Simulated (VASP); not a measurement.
# TiAs2 (P1) in VASP: single point with PBE

Aim: the single point of TiAs2 with PBE.

Program: VASP 6.6.1. These are calculated values, not measurements. Logs are shortened: lines on timing, memory, paths and dates and some standing lists are left out, and cuts for length are marked.

## 1. The cell of the first run

The typed cell holds 6 atoms: a = 5.291 Å, b = 5.296 Å, c = 5.301 Å, α = 105.84°, β = 106.89°, γ = 116.10°.

## 2. Single point, PBE

INCAR

```
PREC = Accurate ; ENCUT = 500
EDIFF = 1E-6 ; ISMEAR = 1
SIGMA = 0.0233 ; LREAL = F
LASPH = T ; NELM = 120
ALGO = Normal ; ISIF = 2
LWAVE = F ; LCHARG = T
GGA = PE ; LELF = T
LVHAR = T ; NBANDS = 31
GGA_COMPAT = F
```

KPOINTS

```
Automatic mesh
0
Gamma
  4 4 4
  0.5 0 0
```

POSCAR

```
TiAs2
1.0
   -3.1997360000      3.1502990000      2.7993030000
    3.1924100000     -3.1613570000      2.8035740000
    3.1966410000      3.1582620000     -2.8119610000
As Ti
4 2
Direct
    0.6439120000      0.1725480000      0.8123210000
    0.1648100000      0.3416160000      0.5067150000
    0.3727730000      0.8489030000      0.2156040000
    0.8446460000      0.6477520000      0.5025510000
    0.2421400000      0.2448660000      0.0010070000
    0.7325840000      0.7201600000      0.9947010000
```

Potentials or basis: VASP PAW PBE potentials, release 64 (As, Ti_sv).

Launch:

```bash
$ cat potpaw_PBE.64/As/POTCAR potpaw_PBE.64/Ti_sv/POTCAR > POTCAR
$ mpirun -np 1 vasp_std > vasp.out
```

OUTCAR:

```text
PREC = Accurate
   ENCUT = 500
   EDIFF = 1E-6
   ISMEAR = 1
   LREAL = F
   LASPH = T
   NELM = 120
   ISIF = 2
   GGA = PE

 ion  position               nearest neighbor table
   1  0.644  0.173  0.812-   6 2.56   3 2.69   5 2.72   5 2.84
   2  0.165  0.342  0.507-   6 2.66   5 2.75   5 2.77   4 2.81   6 2.88
   3  0.373  0.849  0.216-   1 2.69   6 2.73   5 2.76   5 2.88
   4  0.845  0.648  0.503-   6 2.75   5 2.79   5 2.79   6 2.80   2 2.81
   5  0.242  0.245  0.001-   1 2.72   6 2.72   2 2.75   3 2.76   2 2.77   4 2.79   4 2.79   1 2.84
                             3 2.88   6 2.88
   6  0.733  0.720  0.995-   1 2.56   2 2.66   5 2.72   3 2.73   4 2.75   4 2.80   5 2.88   2 2.88

  LATTYP: Found a triclinic cell.
 ALAT       =    10.3837258154
 B/A-ratio  =     0.6075443988
 C/A-ratio  =     0.5395840377
 COS(alpha) =     0.0039794475
 COS(beta)  =     0.2726127368
 COS(gamma) =     0.9126893745

  Lattice vectors:

 A1 = (  -3.1955050000,   9.4699180000,  -2.8162320000)
 A2 = (  -0.0030950000,   6.3085610000,  -0.0126580000)
 A3 = (   0.0073260000,   0.0110580000,  -5.6028770000)

Analysis of symmetry for initial positions (statically):
=====================================================================
 Subroutine PRICEL returns:
 Original cell was already a primitive cell.

 Routine SETGRP: Setting up the symmetry group for a
 triclinic supercell.

 Subroutine GETGRP returns: Found  1 space group operations
 (whereof  1 operations were pure point group operations)
 out of a pool of  2 trial point group operations.

The static configuration has the point symmetry C_1 .

Analysis of symmetry for dynamics (positions and initial velocities):
=====================================================================
 Subroutine PRICEL returns:
 Original cell was already a primitive cell.

 Routine SETGRP: Setting up the symmetry group for a
 triclinic supercell.

 Subroutine GETGRP returns: Found  1 space group operations
 (whereof  1 operations were pure point group operations)
 out of a pool of  2 trial point group operations.

The dynamic configuration has the point symmetry C_1 .

 Subroutine INISYM returns: Found  1 space group operations
 (whereof  1 operations are pure point group operations),
 and found     1 'primitive' translations

----------------------------------------------------------------------------------------

                                     Primitive cell

  volume of cell :     112.9133

  direct lattice vectors                    reciprocal lattice vectors
    -3.199736000  3.150299000  2.799303000     0.000311667  0.158873654  0.178793700
     3.192410000 -3.161357000  2.803574000     0.156752542  0.000435432  0.178685555
     3.196641000  3.158262000 -2.811961000     0.156595273  0.158592620  0.000517758

  length of vectors
     5.291388433  5.295817865  5.300967573     0.239182194  0.237697447  0.222876573

  position of ions in fractional coordinates (direct lattice)
     0.643912000  0.172548000  0.812321000
     0.164810000  0.341616000  0.506715000
     0.372773000  0.848903000  0.215604000
     0.844646000  0.647752000  0.502551000
     0.242140000  0.244866000  0.001007000
     0.732584000  0.720160000  0.994701000

  ion indices of the primitive-cell ions
   primitive index   ion index
                 1           1
                 2           2
                 3           3
                 4           4
                 5           5
                 6           6

----------------------------------------------------------------------------------------

 KPOINTS: Automatic mesh

Automatic generation of k-mesh.
 Grid dimensions read from file:
 generate k-points for:    4    4    4

 Generating k-lattice:

  Cartesian coordinates                     Fractional coordinates (reciprocal lattice)
     0.000077917  0.039718413  0.044698425     0.250000000 -0.000000000 -0.000000000
     0.039188135  0.000108858  0.044671389     0.000000000  0.250000000 -0.000000000
     0.039148818  0.039648155  0.000129439     0.000000000 -0.000000000  0.250000000

  Length of vectors
     0.059795549  0.059424362  0.055719143

  Shift w.r.t. Gamma in fractional coordinates (k-lattice)
     0.500000000  0.000000000  0.000000000

 Subroutine IBZKPT returns following result:
 ===========================================

 Found     32 irreducible k-points:

 Following reciprocal coordinates:
            Coordinates               Weight
  0.125000  0.000000 -0.000000      2.000000
  0.375000  0.000000 -0.000000      2.000000
  0.125000  0.250000 -0.000000      2.000000
  0.375000  0.250000  0.000000      2.000000
 -0.375000  0.250000  0.000000      2.000000
 -0.125000  0.250000  0.000000      2.000000
[... 16 lines left out ...]
 -0.375000 -0.250000  0.250000      2.000000
 -0.125000 -0.250000  0.250000      2.000000
 [... further k-points ...]
   k-points           NKPTS =     32   k-points in BZ     NKDIM =     32   number of bands    NBANDS=     31
   number of dos      NEDOS =    301   number of ions     NIONS =      6
   total plane-waves  NPLWV =  64000
   dimension x,y,z NGX =    40 NGY =   40 NGZ =   40
   dimension x,y,z NGXF=    80 NGYF=   80 NGZF=   80
   ions per type =               4   2
   NGX,Y,Z   is equivalent  to a cutoff of  12.57, 12.56, 12.54 a.u.
   NGXF,Y,Z  is equivalent  to a cutoff of  25.13, 25.11, 25.09 a.u.
 SYSTEM =  unknown system
   PREC   = accura    normal or accurate (medium, high low for compatibility)
   ISTART =      0    job   : 0-new  1-cont  2-samecut
   ICHARG =      2    charge: 1-file 2-atom 10-const
   ISPIN  =      1    spin polarized calculation?
   LNONCOLLINEAR =      F non collinear calculations
   LSORBIT =      F    spin-orbit coupling
   LASPH  =      T    aspherical Exc in radial PAW
   ENCUT  =  500.0 eV  36.75 Ry    6.06 a.u.   9.65  9.66  9.66*2*pi/ulx,y,z
   NELM   =    120;   NELMIN=  2; NELMDL= -5     # of ELM steps
   EDIFF  = 0.1E-05   stopping-criterion for ELM
   LREAL  =      F    real-space projection
   EDIFFG = 0.1E-04   stopping-criterion for IOM
   NSW    =      0    number of steps for IOM
   IBRION =     -1    ionic relax: 0-MD 1-quasi-New 2-CG
   NFREE  =      0    steps in history (QN), initial steepest desc. (CG)
   ISIF   =      2    stress and relaxation
   ISYM   =      2    0-nonsym 1-usesym 2-fastsym
   POTIM  = 0.5000    time-step for ionic-motion
   TEBEG  =    0.0;   TEEND  =   0.0 temperature during run
   PSTRESS=    0.0 pullay stress
   NELECT =      44.0000    total number of electrons
   NUPDOWN=      -1.0000    fix difference up-down
   EMIN   =  10.00;   EMAX   =-10.00  energy-range for DOS
   EFERMI =   0.00;   METHOD = LEGACY
   ISMEAR =     1;   SIGMA  =   0.02  broadening in eV -4-tet -1-fermi 0-gaus
   EFERMI_NEDOS =   21; number of points for ismear=-14 and -15
   IALGO  =     38    algorithm
   IMIX   =      4    mixing-type and parameters
     AMIX     =   0.40;   BMIX     =  1.00
     AMIX_MAG =   1.60;   BMIX_MAG =  1.00
  volume/ion in A,a.u.               =      18.82       127.00
  Fermi-wavevector in a.u.,A,eV,Ry     =   1.195760  2.259659 19.454179  1.429842
  Thomas-Fermi vector in A             =   2.331717
   LORBIT       =      0    0 simple, 1 ext, 2 COOP (PROOUT), +10 PAW based schemes
   GGA     = PE    functional components
   LHFCALC =     F    Hartree Fock is set to
   AEXX    =    0.0000 exact exchange contribution
   IVDW    =     0    specifies the selected vdW correction
   LEPSILON=     F    determine dielectric tensor
   LRPA    =     F    only Hartree local field effects (RPA)
 non-spin polarized calculation
 Methfessel and Paxton  Order N= 1 SIGMA  =   0.02
  energy-cutoff  :      500.00
  volume of cell :      112.91
 maximum number of plane-waves:      2886
   NGX = 19   NGY = 19   NGZ = 19

 number of electron      44.0000002 magnetization

 Free energy of the ion-electron system (eV)
  ---------------------------------------------------
  ext. energy  EPLUGINS =         0.00000000
  ---------------------------------------------------
  free energy    TOTEN  =       -37.13375284 eV

  energy without entropy =      -37.13396608  energy(sigma->0) =      -37.13382392

 E-fermi :   6.7052     XC(G=0): -10.8333

 val. band max:        6.6427080709   @ k =   0.1250   0.2500   0.2500
 cond. band min:       6.7194577157   @ k =  -0.3750   0.0000   0.2500
 fundamental gap:      0.0767496449
 Fermi energy:         6.7052205762

 k-point     1 :       0.1250    0.0000   -0.0000
  band No.  band energies     occupation
      1     -50.4438      2.00000
      2     -50.3708      2.00000
      3     -26.8843      2.00000
      4     -26.7495      2.00000
      5     -26.7247      2.00000
      6     -26.6869      2.00000
[... 23 lines left out ...]
     30       9.2248      0.00000
     31       9.3550      0.00000

 k-point     2 :       0.3750    0.0000   -0.0000
  band No.  band energies     occupation
      1     -50.4327      2.00000
      2     -50.3820      2.00000
      3     -26.7673      2.00000
      4     -26.7380      2.00000
      5     -26.7143      2.00000
      6     -26.6981      2.00000
[... 23 lines left out ...]
     30       9.0700      0.00000
     31       9.5776      0.00000

 k-point     3 :       0.1250    0.2500   -0.0000
  band No.  band energies     occupation
      1     -50.4327      2.00000
      2     -50.3820      2.00000
      3     -26.7669      2.00000
      4     -26.7375      2.00000
      5     -26.7138      2.00000
      6     -26.6988      2.00000
[... 23 lines left out ...]
     30       9.2045      0.00000
     31       9.2830      0.00000

 k-point     4 :       0.3750    0.2500    0.0000
  band No.  band energies     occupation
      1     -50.4327      2.00000
      2     -50.3821      2.00000
      3     -26.7679      2.00000
      4     -26.7391      2.00000
      5     -26.7151      2.00000
      6     -26.6970      2.00000
[... 23 lines left out ...]
     30       9.2706      0.00000
     31       9.6183      0.00000

 k-point     5 :      -0.3750    0.2500    0.0000
  band No.  band energies     occupation
      1     -50.4437      2.00000
      2     -50.3708      2.00000
      3     -26.8849      2.00000
      4     -26.7518      2.00000
      5     -26.7259      2.00000
      6     -26.6854      2.00000
[... 23 lines left out ...]
     30       9.3659      0.00000
     31       9.8397      0.00000
[... 542 lines left out ...]
     30       9.3190      0.00000
     31       9.5507      0.00000

 k-point    22 :       0.3750   -0.2500    0.2500
  band No.  band energies     occupation
      1     -50.4436      2.00000
      2     -50.3709      2.00000
      3     -26.8856      2.00000
      4     -26.7530      2.00000
      5     -26.7282      2.00000
      6     -26.6847      2.00000
[... 23 lines left out ...]
     30       9.2637      0.00000
     31      10.0666      0.00000

 k-point    23 :      -0.3750   -0.2500    0.2500
  band No.  band energies     occupation
      1     -50.4326      2.00000
      2     -50.3821      2.00000
      3     -26.7683      2.00000
      4     -26.7401      2.00000
      5     -26.7162      2.00000
      6     -26.6966      2.00000
[... 23 lines left out ...]
     30       9.7185      0.00000
     31      10.1413      0.00000

 k-point    24 :      -0.1250   -0.2500    0.2500
  band No.  band energies     occupation
      1     -50.4328      2.00000
      2     -50.3820      2.00000
      3     -26.7668      2.00000
      4     -26.7373      2.00000
      5     -26.7134      2.00000
      6     -26.6989      2.00000
[... 23 lines left out ...]
     30       9.3909      0.00000
     31       9.5344      0.00000

 [... further k-points ...]
[... 5 lines left out ...]
  --------------------------------------------------------------------------------------
  -------------------------------------------------------------------------------------
  Total       -7.7932803     -6.5060232     -1.4788915      0.0617882      0.0891455      0.5088292
  in kB     -110.5823196    -92.3168561    -20.9846491      0.8767402      1.2649257      7.2200040
  external PRESSURE =     -74.6279416 kB  Pullay stress =       0.0000000 kB

 VOLUME and BASIS-vectors are now :
 -----------------------------------------------------------------------------
  energy-cutoff  :      500.00
  volume of cell :      112.91
      direct lattice vectors                 reciprocal lattice vectors
    -3.199736000  3.150299000  2.799303000     0.000311667  0.158873654  0.178793700
     3.192410000 -3.161357000  2.803574000     0.156752542  0.000435432  0.178685555
     3.196641000  3.158262000 -2.811961000     0.156595273  0.158592620  0.000517758

 POSITION                                       TOTAL-FORCE (eV/Angst)
 -----------------------------------------------------------------------------------
      1.08719      4.04855      0.00204        -1.515277      0.433297     -0.294010
      2.18302      1.03957     -0.00576         0.347855     -1.087239     -0.141224
      2.20648     -0.82841      2.81720         0.813985     -0.441258     -0.102977
      0.97172      2.20030      2.76729        -0.382399      0.786332     -0.043073
      0.01015     -0.00812      1.36149        -0.067339      0.242809     -0.716183
      3.13467      3.17270      1.27269         0.803175      0.066060      1.297467
 -----------------------------------------------------------------------------------
    total drift:                               -0.000408      0.000214     -0.000266

  FREE ENERGIE OF THE ION-ELECTRON SYSTEM (eV)
  ---------------------------------------------------
  free  energy   TOTEN  =       -37.1337528369 eV

  energy  without entropy=      -37.1339660776  energy(sigma->0) =      -37.13382392
```

It took 2.7 min on 1 thread of Intel Xeon (Emerald Rapids), shared host; peak memory 0.29 GiB.

What came out:

* Free energy: -37.1338 eV
* Pressure: -7.5 GPa
* Largest force: 1.603 eV/Å
* Band gap on the k mesh: zero (bands 22 and 23 overlap by 0.25 eV)

Forces in eV/Å, atoms in the order of the input:
```
As  -1.515  0.433 -0.294
As   0.348 -1.087 -0.141
As   0.814 -0.441 -0.103
As  -0.382  0.786 -0.043
Ti  -0.067  0.243 -0.716
Ti   0.803  0.066  1.297
```

Stress tensor (GPa, compression positive):
```
-11.06   0.09   0.72
  0.09  -9.23   0.13
  0.72   0.13  -2.10
```

Caveat: the k points lie up to 0.37 Å⁻¹ apart; forces of over 1 eV/Å act on the atoms, so gaps and moduli don't describe the material at rest.

The gap in the log of VASP goes by the Fermi energy; the results here count the filled bands.